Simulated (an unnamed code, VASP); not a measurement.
# PtSe2: VASP beside the unnamed code

Wanted: the spread between two codes on one cell, functional and k mesh. The cell is taken from a series of runs on this material, whose earlier steps may have relaxed, scaled, displaced or heated it; both programs get it as it stands.

Program: the unnamed code. Level of theory: plane waves, with VASP 6.6.1 beside it; PBE. Results are calculated unless marked as measured.

### Step 1. The structure

The cell holds 3 atoms: 1 Pt and 2 Se. Its edges and angles: a = 3.636 Å, b = 3.636 Å, c = 30.460 Å, α = 90.0°, β = 90.0°, γ = 120.0°. Vacuum lies along c.

Coordinates:

```cif
data_structure
_symmetry_space_group_name_H-M 'P 1'
_symmetry_Int_Tables_number 1
_cell_length_a 3.6357
_cell_length_b 3.6357
_cell_length_c 30.4600
_cell_angle_alpha 90.000
_cell_angle_beta 90.000
_cell_angle_gamma 120.000
_cell_volume 348.68
loop_
_atom_site_label
_atom_site_type_symbol
_atom_site_fract_x
_atom_site_fract_y
_atom_site_fract_z
_atom_site_occupancy
Pt1 Pt 0.33333 0.66667 0.32830 1
Se2 Se 0.66667 0.33333 0.37667 1
Se3 Se 0.66667 0.33333 0.27993 1
```

### Step 2. VASP: zone-centre phonons, PBE

Second derivatives magnify differences that forces hide, and they need a tight electronic threshold.

Lines of VASP's logs that name or quote its potential files are left out.

Contents of INCAR:

```
SYSTEM = PtSe2
PREC = Accurate
ENCUT = 500
EDIFF = 1E-08
NELM = 120
ISMEAR = 1
SIGMA = 0.2
LREAL = .FALSE.
ALGO = Normal
GGA = PE
NBANDS = 17
LASPH = .TRUE.
LORBIT = 11
LWAVE = .FALSE.
LCHARG = .FALSE.
ISIF = 2
IBRION = 8
GGA_COMPAT = .FALSE.
NELMDL = -8
KPAR = 2
```

Contents of POSCAR:

```
PtSe2
1.0
    3.6356522759      0.0000000000      0.0000000000
   -1.8178261380      3.1485672303      0.0000000000
    0.0000000000      0.0000000000     30.4600000000
Pt Se
1 2
Direct
    0.3333333333      0.6666666667      0.3282994091
    0.6666666666      0.3333333334      0.3766691292
    0.6666666666      0.3333333334      0.2799296891
```

Contents of KPOINTS:

```
Automatic mesh
0
Gamma
15 15 1
0 0 0
```

Potentials, in the order of the species: Pt and Se (PBE family, release 64).

Started as:

```sh
$ mpirun -np 2 vasp_std
```

Numbers of over 12 decimals in the logs are rounded to 6 here.

The log of the run:

```text
[banner, memory and clock lines left out]
running    2 mpi-ranks, on    1 nodes
 distrk:  each k-point on    1 cores,    2 groups
 distr:  one band on    1 cores,    1 groups

 POSCAR found type information on POSCAR PtSe
 POSCAR found :  2 types and       3 ions
 LDA part: xc-table for (Slater+PW92), standard interpolation
 POSCAR, INCAR and KPOINTS ok, starting setup
 FFT: planning ... GRIDC
 FFT: planning ... GRID_SOFT
 FFT: planning ... GRID
 WAVECAR not read
 entering main loop
       N       E                     dE             d eps       ncg     rms          rms(c)
DAV:   1     0.168456597804E+03    0.16846E+03   -0.65732E+03   918   0.871E+02
DAV:   2     0.523794093136E+01   -0.16322E+03   -0.15571E+03  1560   0.155E+02
DAV:   3    -0.132102598855E+02   -0.18448E+02   -0.18205E+02  1164   0.666E+01
DAV:   4    -0.135019646479E+02   -0.29170E+00   -0.29111E+00  1204   0.100E+01
DAV:   5    -0.135071846678E+02   -0.52200E-02   -0.52193E-02  1317   0.125E+00
DAV:   6    -0.135072941574E+02   -0.10949E-03   -0.10949E-03  1266   0.160E-01
DAV:   7    -0.135072968109E+02   -0.26535E-05   -0.26533E-05  1400   0.211E-02
DAV:   8    -0.135072968668E+02   -0.55808E-07   -0.56087E-07  1245   0.241E-03    0.125E+01
DAV:   9    -0.131618078617E+02    0.34549E+00   -0.46306E+00  1220   0.161E+01    0.830E+00
DAV:  10    -0.130565126495E+02    0.10530E+00   -0.19480E+00  1111   0.129E+01    0.352E+00
DAV:  11    -0.129338469350E+02    0.12267E+00   -0.36296E-01  1107   0.510E+00    0.396E-01
DAV:  12    -0.129337257169E+02    0.12122E-03   -0.26366E-02  1179   0.110E+00    0.205E-01
DAV:  13    -0.129336553980E+02    0.70319E-04   -0.95821E-04  1202   0.216E-01    0.111E-01
DAV:  14    -0.129336289182E+02    0.26480E-04   -0.10042E-04  1199   0.663E-02    0.410E-02
[...]
DAV:  23    -0.129337131730E+02   -0.14599E-05   -0.34359E-08   921   0.537E-04    0.349E-04
DAV:  24    -0.129337135962E+02   -0.42315E-06   -0.10069E-08   946   0.275E-04    0.117E-04
DAV:  25    -0.129337138429E+02   -0.24677E-06   -0.31182E-09   953   0.227E-04    0.676E-05
DAV:  26    -0.129337139819E+02   -0.13900E-06   -0.73780E-10   954   0.140E-04    0.512E-05
DAV:  27    -0.129337140741E+02   -0.92139E-07    0.35104E-10   940   0.549E-05    0.184E-05
DAV:  28    -0.129337141068E+02   -0.32688E-07    0.60736E-10   943   0.703E-05    0.307E-05
DAV:  29    -0.129337141255E+02   -0.18715E-07    0.72569E-10   872   0.420E-05    0.561E-06
DAV:  30    -0.129337141297E+02   -0.42010E-08    0.82634E-10   804   0.130E-05
   1 F= -.12933714E+02 E0= -.12933871E+02  d E =0.470898E-03
 Linear response reoptimize wavefunctions to high precision
DAV:   1    -0.129337141316E+02   -0.19395E-08    0.84314E-10   833   0.862E-06
DAV:   2    -0.129337141316E+02    0.16371E-10    0.85151E-10   919   0.166E-06
 Linear response DOF=           4
 Linear response progress:
  Degree of freedom:   1/  4
       N       E                     dE             d eps       ncg     rms          rms(c)
RMM:   1    -0.257084760996E+00   -0.25708E+00   -0.27676E-01  6956   0.326E+00
RMM:   2    -0.251911372158E+00    0.51734E-02   -0.71583E-03  5962   0.486E-01    0.182E-01
RMM:   3    -0.251948020451E+00   -0.36648E-04   -0.37256E-04  5835   0.111E-01    0.110E-01
RMM:   4    -0.252571089036E+00   -0.62307E-03   -0.56920E-04  6186   0.126E-01    0.221E-02
RMM:   5    -0.252531476640E+00    0.39612E-04   -0.25946E-05  6167   0.340E-02    0.859E-03
RMM:   6    -0.252527371452E+00    0.41052E-05   -0.47362E-06  6396   0.118E-02    0.165E-03
RMM:   7    -0.252514707412E+00    0.12664E-04   -0.40445E-06  6546   0.540E-03    0.991E-04
RMM:   8    -0.252507032347E+00    0.76751E-05   -0.64979E-06  6435   0.160E-03    0.183E-04
RMM:   9    -0.252505780175E+00    0.12522E-05   -0.21370E-06  6975   0.419E-04    0.936E-05
RMM:  10    -0.252504958112E+00    0.82206E-06   -0.29340E-07  6654   0.195E-04    0.259E-05
RMM:  11    -0.252505242200E+00   -0.28409E-06   -0.15813E-07  7211   0.758E-05    0.164E-05
RMM:  12    -0.252505471203E+00   -0.22900E-06    0.19552E-08  6836   0.458E-05    0.383E-06
RMM:  13    -0.252505544699E+00   -0.73496E-07    0.39694E-09  7047   0.328E-05    0.170E-06
RMM:  14    -0.252505523031E+00    0.21668E-07    0.17576E-09  6553   0.272E-05    0.350E-07
RMM:  15    -0.252505527529E+00   -0.44984E-08    0.88884E-10  5275   0.260E-05    0.180E-07
 first order change of Fermi-energy   0.65739E-05
 force on displaced ion       1 direction 1 :  -3.736  -0.003   0.000
 Linear response progress:
  Degree of freedom:   2/  4
       N       E                     dE             d eps       ncg     rms          rms(c)
RMM:   1    -0.291775147423E+00   -0.29178E+00   -0.25773E-01  1733   0.321E+00
RMM:   2    -0.285640981200E+00    0.61342E-02   -0.73382E-03  1459   0.540E-01    0.236E-01
RMM:   3    -0.285789571532E+00   -0.14859E-03   -0.14599E-03  1634   0.163E-01    0.154E-01
RMM:   4    -0.285479209893E+00    0.31036E-03   -0.70683E-04  1613   0.104E-01    0.107E-01
RMM:   5    -0.285826534538E+00   -0.34732E-03   -0.18745E-04  1597   0.774E-02    0.830E-03
RMM:   6    -0.285828254226E+00   -0.17197E-05   -0.47077E-06  1616   0.138E-02    0.445E-03
RMM:   7    -0.285823907945E+00    0.43463E-05   -0.22926E-06  1584   0.767E-03    0.111E-03
RMM:   8    -0.285819575806E+00    0.43321E-05   -0.61781E-07  1588   0.238E-03    0.677E-04
RMM:   9    -0.285816348078E+00    0.32277E-05   -0.44762E-07  1632   0.100E-03    0.158E-04
RMM:  10    -0.285817067624E+00   -0.71955E-06   -0.31198E-07  1660   0.273E-04    0.118E-04
RMM:  11    -0.285817633060E+00   -0.56544E-06   -0.16198E-06  1636   0.190E-04    0.760E-05
RMM:  12    -0.285818101425E+00   -0.46837E-06   -0.57881E-06  1671   0.328E-04    0.434E-05
RMM:  13    -0.285817694943E+00    0.40648E-06    0.21822E-06  1681   0.127E-04    0.185E-05
RMM:  14    -0.285817577179E+00    0.11776E-06    0.29062E-06  1742   0.141E-04    0.147E-05
RMM:  15    -0.285817623010E+00   -0.45830E-07    0.14595E-06  1732   0.787E-05    0.496E-06
RMM:  16    -0.285817629335E+00   -0.63254E-08   -0.22394E-07  1722   0.495E-05    0.360E-06
RMM:  17    -0.285817680553E+00   -0.51218E-07   -0.80887E-07  1695   0.395E-05    0.305E-06
RMM:  18    -0.285817655958E+00    0.24595E-07   -0.39680E-07  1638   0.304E-05    0.102E-06
RMM:  19    -0.285817643409E+00    0.12548E-07   -0.14246E-07  1565   0.259E-05    0.104E-06
RMM:  20    -0.285817651626E+00   -0.82166E-08   -0.95766E-08  1496   0.254E-05    0.241E-07
 first order change of Fermi-energy   0.15365E-03
 force on displaced ion       1 direction 3 :   0.000   0.000  -5.747
 Linear response progress:
  Degree of freedom:   3/  4
       N       E                     dE             d eps       ncg     rms          rms(c)
RMM:   1    -0.742490513026E-01   -0.74249E-01    0.51927E-02  9291   0.149E+00
RMM:   2    -0.734662845744E-01    0.78277E-03   -0.21832E-03  5939   0.237E-01    0.937E-02
RMM:   3    -0.734158910520E-01    0.50394E-04   -0.11123E-04  6259   0.534E-02    0.538E-02
RMM:   4    -0.734269143589E-01   -0.11023E-04   -0.32015E-05  6605   0.344E-02    0.790E-03
RMM:   5    -0.734373655264E-01   -0.10451E-04   -0.50396E-08  6847   0.737E-03    0.193E-03
RMM:   6    -0.734373529897E-01    0.12537E-07    0.53704E-07  6975   0.226E-03    0.102E-03
RMM:   7    -0.734372034548E-01    0.14953E-06   -0.12374E-07  6879   0.908E-04    0.413E-04
RMM:   8    -0.734367652971E-01    0.43816E-06    0.37369E-07  6883   0.473E-04    0.812E-05
RMM:   9    -0.734368463038E-01   -0.81007E-07    0.55626E-08  7076   0.129E-04    0.359E-05
RMM:  10    -0.734369192533E-01   -0.72950E-07    0.25091E-08  6909   0.673E-05    0.162E-05
RMM:  11    -0.734369522054E-01   -0.32952E-07   -0.15170E-08  6973   0.444E-05    0.468E-06
RMM:  12    -0.734369587827E-01   -0.65773E-08   -0.64651E-09  6990   0.302E-05    0.191E-06
 first order change of Fermi-energy   0.32813E-04
 force on displaced ion       2 direction 1 :  -2.496  -0.002   0.001
 Linear response progress:
  Degree of freedom:   4/  4
       N       E                     dE             d eps       ncg     rms          rms(c)
RMM:   1    -0.116672857468E+00   -0.11667E+00    0.52851E-02  2022   0.145E+00
RMM:   2    -0.115822422707E+00    0.85043E-03   -0.20589E-03  1491   0.250E-01    0.215E-01
RMM:   3    -0.115632421693E+00    0.19000E-03   -0.36687E-04  1622   0.878E-02    0.124E-01
RMM:   4    -0.115665950034E+00   -0.33528E-04   -0.56606E-04  1682   0.949E-02    0.965E-02
RMM:   5    -0.115419526105E+00    0.24642E-03   -0.14755E-04  1637   0.499E-02    0.942E-03
RMM:   6    -0.115427629997E+00   -0.81039E-05   -0.26443E-06  1640   0.107E-02    0.504E-03
RMM:   7    -0.115434111310E+00   -0.64813E-05   -0.16310E-06  1615   0.690E-03    0.180E-03
RMM:   8    -0.115433815971E+00    0.29534E-06   -0.40613E-07  1628   0.152E-03    0.543E-04
RMM:   9    -0.115433304972E+00    0.51100E-06   -0.16053E-07  1649   0.634E-04    0.157E-04
RMM:  10    -0.115433772919E+00   -0.46795E-06   -0.25322E-07  1658   0.263E-04    0.811E-05
RMM:  11    -0.115434683335E+00   -0.91042E-06   -0.11172E-06  1649   0.248E-04    0.466E-05
RMM:  12    -0.115435365274E+00   -0.68194E-06   -0.46312E-06  1694   0.215E-04    0.249E-05
RMM:  13    -0.115435651238E+00   -0.28596E-06   -0.28797E-07  1707   0.121E-04    0.173E-05
RMM:  14    -0.115435746569E+00   -0.95331E-07    0.48214E-07  1718   0.844E-05    0.792E-06
RMM:  15    -0.115435775754E+00   -0.29184E-07    0.45928E-07  1725   0.516E-05    0.653E-06
RMM:  16    -0.115435788306E+00   -0.12552E-07    0.38620E-08  1700   0.498E-05    0.418E-06
RMM:  17    -0.115435789300E+00   -0.99349E-09    0.14288E-07  1625   0.386E-05    0.176E-06
RMM:  18    -0.115435792192E+00   -0.28921E-08    0.15762E-08  1594   0.366E-05    0.680E-07
 first order change of Fermi-energy  -0.84862E+00
 force on displaced ion       2 direction 3 :   0.000  -0.000  -6.830
 Linear response finished
```

Parts of OUTCAR (step 2):

```text
ion  position               nearest neighbor table
   1  0.333  0.667  0.328-   3 2.56   3 2.56   3 2.56   2 2.56   2 2.56   2 2.56
   2  0.667  0.333  0.377-   1 2.56   1 2.56   1 2.56
   3  0.667  0.333  0.280-   1 2.56   1 2.56   1 2.56

  LATTYP: Found a hexagonal cell.
 ALAT       =     3.6356522759
 C/A-ratio  =     8.3781389661

 Subroutine GETGRP returns: Found 12 space group operations
 (whereof  6 operations were pure point group operations)

The static configuration has the point symmetry C_3v.
 The point group associated with its full space group is D_3h.

 Found     27 irreducible k-points:

   k-points           NKPTS =     27   k-points in BZ     NKDIM =     27   number of bands    NBANDS=     17

   dimension x,y,z NGX =    28 NGY =   28 NGZ =  224
   dimension x,y,z NGXF=    56 NGYF=   56 NGZF=  448

   ENCUT  =  500.0 eV  36.75 Ry    6.06 a.u.   6.63  6.63 55.54*2*pi/ulx,y,z

   NELECT =      22.0000    total number of electrons

 k-points in reciprocal lattice and weights: Automatic mesh
   0.00000000  0.00000000  0.00000000       0.004
   0.06666667  0.00000000  0.00000000       0.027
   0.13333333  0.00000000  0.00000000       0.027
   0.20000000  0.00000000  0.00000000       0.027
   0.26666667  0.00000000  0.00000000       0.027
   0.33333333  0.00000000  0.00000000       0.027
   0.40000000  0.00000000  0.00000000       0.027
   0.46666667  0.00000000  0.00000000       0.027
   0.06666667  0.06666667  0.00000000       0.027
[...]
0.33333333  0.26666667  0.00000000       0.053
   0.33333333  0.33333333  0.00000000       0.009

 average (electrostatic) potential at core
       1 -77.3477       2 -62.1024       3 -62.1024

  Total       -0.0105552     -0.0105552     -0.0111432      0.0000000      0.0000000      0.0000000
  in kB       -0.0485010     -0.0485010     -0.0512028      0.0000000      0.0000000      0.0000000
  external PRESSURE =      -0.0494016 kB  Pullay stress =       0.0000000 kB

  energy-cutoff  :      500.00
  volume of cell :      348.68
      direct lattice vectors                 reciprocal lattice vectors
     3.635652276  0.000000000  0.000000000     0.275053807  0.158802390  0.000000000
    -1.817826138  3.148567230  0.000000000     0.000000000  0.317604779  0.000000000
     0.000000000  0.000000000 30.460000000     0.000000000  0.000000000  0.032829941

 POSITION                                       TOTAL-FORCE (eV/Angst)
 -----------------------------------------------------------------------------------
     -0.00000      2.09904     10.00000        -0.000000      0.000000      0.000000
      1.81783      1.04952     11.47334         0.000000     -0.000000      0.000733
      1.81783      1.04952      8.52666         0.000000      0.000000     -0.000733
 -----------------------------------------------------------------------------------
    total drift:                                0.000000     -0.000000     -0.000003

 Eigenvectors and eigenvalues of the dynamical matrix
 ----------------------------------------------------

   1 f  =    5.776759 THz    36.296445 2PiTHz  192.691927 cm-1    23.890743 meV
             X         Y         Z           dx          dy          dz
     -0.000000  2.099045 10.000000    -0.000000    0.000000    0.000000
      1.817826  1.049522 11.473342    -0.000000    0.000000   -0.707107
      1.817826  1.049522  8.526658     0.000000   -0.000000    0.707107

   2 f  =    4.013378 THz    25.216799 2PiTHz  133.871889 cm-1    16.597991 meV
             X         Y         Z           dx          dy          dz
     -0.000000  2.099045 10.000000    -0.000000    0.000000    0.668589
      1.817826  1.049522 11.473342    -0.000000    0.000000   -0.525828
      1.817826  1.049522  8.526658     0.000000   -0.000000   -0.525828

   3 f  =    3.234439 THz    20.322578 2PiTHz  107.889264 cm-1    13.376558 meV
             X         Y         Z           dx          dy          dz
     -0.000000  2.099045 10.000000    -0.275896    0.609283   -0.000000
      1.817826  1.049522 11.473342     0.216839   -0.478862    0.000000
      1.817826  1.049522  8.526658     0.216839   -0.478862    0.000000

   4 f  =    3.234439 THz    20.322578 2PiTHz  107.889264 cm-1    13.376558 meV
             X         Y         Z           dx          dy          dz
     -0.000000  2.099045 10.000000     0.609283    0.275896   -0.000000
      1.817826  1.049522 11.473342    -0.478862   -0.216839   -0.000000
      1.817826  1.049522  8.526658    -0.478862   -0.216839   -0.000000

   5 f  =    3.109547 THz    19.537860 2PiTHz  103.723321 cm-1    12.860047 meV
             X         Y         Z           dx          dy          dz
     -0.000000  2.099045 10.000000     0.000000    0.000000    0.000000
      1.817826  1.049522 11.473342     0.291682   -0.644144   -0.000000
      1.817826  1.049522  8.526658    -0.291682    0.644144   -0.000000

   6 f  =    3.109547 THz    19.537860 2PiTHz  103.723321 cm-1    12.860047 meV
             X         Y         Z           dx          dy          dz
     -0.000000  2.099045 10.000000     0.000000    0.000000    0.000000
      1.817826  1.049522 11.473342    -0.644144   -0.291682    0.000000
      1.817826  1.049522  8.526658     0.644144    0.291682    0.000000

   7 f/i=    0.000068 THz     0.000425 2PiTHz    0.002257 cm-1     0.000280 meV
             X         Y         Z           dx          dy          dz
     -0.000000  2.099045 10.000000    -0.721931    0.177401   -0.000000
      1.817826  1.049522 11.473342    -0.459277    0.112859   -0.000000
      1.817826  1.049522  8.526658    -0.459277    0.112859   -0.000000

   8 f/i=    0.000068 THz     0.000425 2PiTHz    0.002257 cm-1     0.000280 meV
             X         Y         Z           dx          dy          dz
     -0.000000  2.099045 10.000000    -0.177401   -0.721931   -0.000000
      1.817826  1.049522 11.473342    -0.112859   -0.459277   -0.000000
      1.817826  1.049522  8.526658    -0.112859   -0.459277   -0.000000

   9 f/i=    0.001431 THz     0.008994 2PiTHz    0.047746 cm-1     0.005920 meV
             X         Y         Z           dx          dy          dz
     -0.000000  2.099045 10.000000    -0.000000   -0.000000    0.743632
      1.817826  1.049522 11.473342    -0.000000   -0.000000    0.472764
      1.817826  1.049522  8.526658    -0.000000   -0.000000    0.472764

 ELASTIC MODULI CONTR FROM IONIC RELAXATION (kBar)
 Direction    XX          YY          ZZ          XY          YZ          ZX
 --------------------------------------------------------------------------------
 XX        -160.2578    -73.8026   -158.5219      0.0000     -0.0000     -0.0000
 YY         -73.8026   -160.2578   -158.5219      0.0000     -0.0000     -0.0000
 ZZ        -158.5219   -158.5219   -214.7240      0.0000     -0.0000     -0.0000
 XY           0.0000      0.0000      0.0000    -43.2276      0.0000     -0.0000
 YZ          -0.0000     -0.0000     -0.0000      0.0000    -58.6900      0.0000
 ZX          -0.0000     -0.0000     -0.0000     -0.0000      0.0000    -59.6455
 --------------------------------------------------------------------------------
```

(Part 1 of 2 ends here.)

[Lines on the potential files, build, host, timing and source positions are cut from VASP's logs without a mark.]

[Logs are printed without paths, hosts, clocks, repeated set-up lines and the standing remarks that a program may print on its own settings, such as how far it seeks lower states.]

[Hosts, paths, dates, database ids (printed as entryN), source tags and the programs' standing remarks are cut or masked in the printed files.]

[VASP runs that did not converge can be left out without a line of their own.]
